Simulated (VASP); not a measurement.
Method: vdW-DF2, VASP's PBE PAW potentials (set 64) (plane waves; VASP).

A VASP calculation is set up with these files.

File POSCAR:
```
PbI2
1
    2.3924705614    -4.1438807503     0.0000000000
    2.3924705614     4.1438807503     0.0000000000
    0.0000000000     0.0000000000     7.1635913610
Pb I
1 2
Direct
  0.0000000000   0.0000000000   0.0000000000
  0.3333330000   0.6666670000   0.2681670628
  0.6666670000   0.3333330000   0.7318329372
```

**KPOINTS**
```
Automatic mesh
0
Gamma
6 6 4
0 0 0
```

### INCAR
```
! general
SYSTEM   = PbI2
PREC     = Accurate
ENCUT    = 520
LREAL    = .FALSE.
LASPH    = .TRUE.

! electronic loop
EDIFF    = 1E-7
NELM     = 100
ALGO     = Normal
LMAXMIX  = 4

! smearing
ISMEAR   = -5

! functional
GGA      = ML
LUSE_VDW = .TRUE.
AGGAC    = 0.0
ZAB_VDW  = -1.8867

! ions
ISIF     = 2

! output
LWAVE    = .FALSE.
LCHARG   = .TRUE.
LORBIT   = 11
NEDOS    = 601

! other
LEFG     = .TRUE.
```

POTCAR, in this order: Pb_d I (PBE.64 set). Program: vasp_std.

Output of the run:

File OSZICAR:
```
       N       E                     dE             d eps       ncg     rms          rms(c)
DAV:   1     0.237030213068E+03    0.23703E+03   -0.11589E+04   864   0.134E+03
DAV:   2     0.210763928764E+02   -0.21595E+03   -0.21129E+03   998   0.315E+02
DAV:   3    -0.109435904145E+01   -0.22171E+02   -0.22022E+02  1118   0.108E+02
DAV:   4    -0.186312178405E+01   -0.76876E+00   -0.76743E+00  1150   0.248E+01
DAV:   5    -0.187642923150E+01   -0.13307E-01   -0.13306E-01  1062   0.291E+00    0.273E+00
DAV:   6    -0.149676350811E+01    0.37967E+00   -0.10467E+00  1026   0.680E+00    0.185E+00
DAV:   7    -0.148142557585E+01    0.15338E-01   -0.25748E-01  1022   0.267E+00    0.104E+00
DAV:   8    -0.148267348004E+01   -0.12479E-02   -0.31407E-02   924   0.154E+00    0.214E-01
DAV:   9    -0.148214596885E+01    0.52751E-03   -0.99599E-03   926   0.641E-01    0.748E-02
DAV:  10    -0.148218522576E+01   -0.39257E-04   -0.97400E-04   906   0.251E-01    0.428E-02
DAV:  11    -0.148223237991E+01   -0.47154E-04   -0.14551E-04   912   0.103E-01    0.767E-03
DAV:  12    -0.148223089231E+01    0.14876E-05   -0.21889E-05  1196   0.290E-02    0.433E-03
DAV:  13    -0.148223048704E+01    0.40527E-06   -0.38067E-06   900   0.139E-02    0.413E-03
DAV:  14    -0.148223054683E+01   -0.59792E-07   -0.31784E-07   898   0.399E-03
   1 F= -.14822305E+01 E0= -.14822305E+01  d E =0.000000E+00
```

File OUTCAR:
```
------------------------ aborting loop because EDIFF is reached ----------------------------------------
  FORCE on cell =-STRESS in cart. coord.  units (eV):
  Direction    XX          YY          ZZ          XY          YZ          ZX
  --------------------------------------------------------------------------------------
  Total       -0.0035083     -0.0035083      0.0414864      0.0000000      0.0000000      0.0000000
  in kB       -0.0395725     -0.0395725      0.4679521      0.0000000      0.0000000      0.0000000
  external PRESSURE =       0.1296024 kB  Pullay stress =       0.0000000 kB
  volume of cell :      142.04
      direct lattice vectors                 reciprocal lattice vectors
     2.392470561 -4.143880750  0.000000000     0.208988987 -0.120659843  0.000000000
     2.392470561  4.143880750  0.000000000     0.208988987  0.120659843  0.000000000
     0.000000000  0.000000000  7.163591361     0.000000000  0.000000000  0.139594786
  FREE ENERGIE OF THE ION-ELECTRON SYSTEM (eV)
  ---------------------------------------------------
  free  energy   TOTEN  =        -1.4822305468 eV

  energy  without entropy=       -1.4822305468  energy(sigma->0) =       -1.48223055

 total charge

# of ion       s       p       d       tot
------------------------------------------
    1        1.504   0.451   9.826  11.781
    2        1.529   2.747   0.007   4.284
    3        1.529   2.747   0.007   4.284
--------------------------------------------------
tot          4.562   5.946   9.841  20.348

 Electric field gradients after diagonalization (V/A^2)
 (convention: |V_zz| > |V_xx| > |V_yy|)
----------------------------------------------------------------------
 ion       V_xx      V_yy      V_zz     asymmetry (V_yy - V_xx)/ V_zz
----------------------------------------------------------------------
   1     -10.516   -10.512    21.029       0.000
   2       4.174     4.174    -8.347       0.000
   3       4.174     4.174    -8.347       0.000
```
(Selected blocks of OUTCAR.)

**OUTCAR**
```
 val. band max:        1.4150629117   @ k =   0.0000   0.0000   0.5000

 cond. band min:       3.4900275300   @ k =   0.0000   0.0000   0.5000


 Fermi energy:         1.4151375123

 k-point     1 :       0.0000    0.0000    0.0000
  band No.  band energies     occupation
      1     -14.7406      2.00000
      2     -14.7406      2.00000
      3     -14.7256      2.00000
      4     -14.7238      2.00000
      5     -14.7238      2.00000
      6     -10.1725      2.00000
      7      -9.6377      2.00000
      8      -5.5031      2.00000
      9       0.3593      2.00000
     10       0.7186      2.00000
     11       0.7186      2.00000
     12       0.7688      2.00000
     13       0.7688      2.00000
     14       1.0240      2.00000
     15       3.7888      0.00000
     16       4.5476      0.00000
     17       4.5476      0.00000
     18       7.4121      0.00000

 k-point     2 :       0.1667    0.0000    0.0000
  band No.  band energies     occupation
      1     -14.7448      2.00000
      2     -14.7390      2.00000
      3     -14.7251      2.00000
      4     -14.7236      2.00000
      5     -14.7230      2.00000
      6     -10.0849      2.00000
      7      -9.6091      2.00000
      8      -5.5706      2.00000
      9      -0.3039      2.00000
     10       0.2284      2.00000
     11       0.3421      2.00000
     12       0.9508      2.00000
     13       1.0882      2.00000
     14       1.2237      2.00000
     15       4.0822      0.00000
     16       4.4129      0.00000
     17       4.6719      0.00000
     18       7.8622      0.00000

 k-point     3 :       0.3333    0.0000    0.0000
  band No.  band energies     occupation
      1     -14.7539      2.00000
      2     -14.7367      2.00000
      3     -14.7270      2.00000
      4     -14.7203      2.00000
      5     -14.7198      2.00000
      6      -9.8759      2.00000
      7      -9.5701      2.00000
      8      -5.7461      2.00000
      9      -0.7300      2.00000
...
```

Unless said otherwise, spin-orbit coupling is left out, though it shifts the bands of the heavy elements here.

The compound is PbI2 in the 1T layered structure. It was relaxed first, which changed the volume by +13 %.
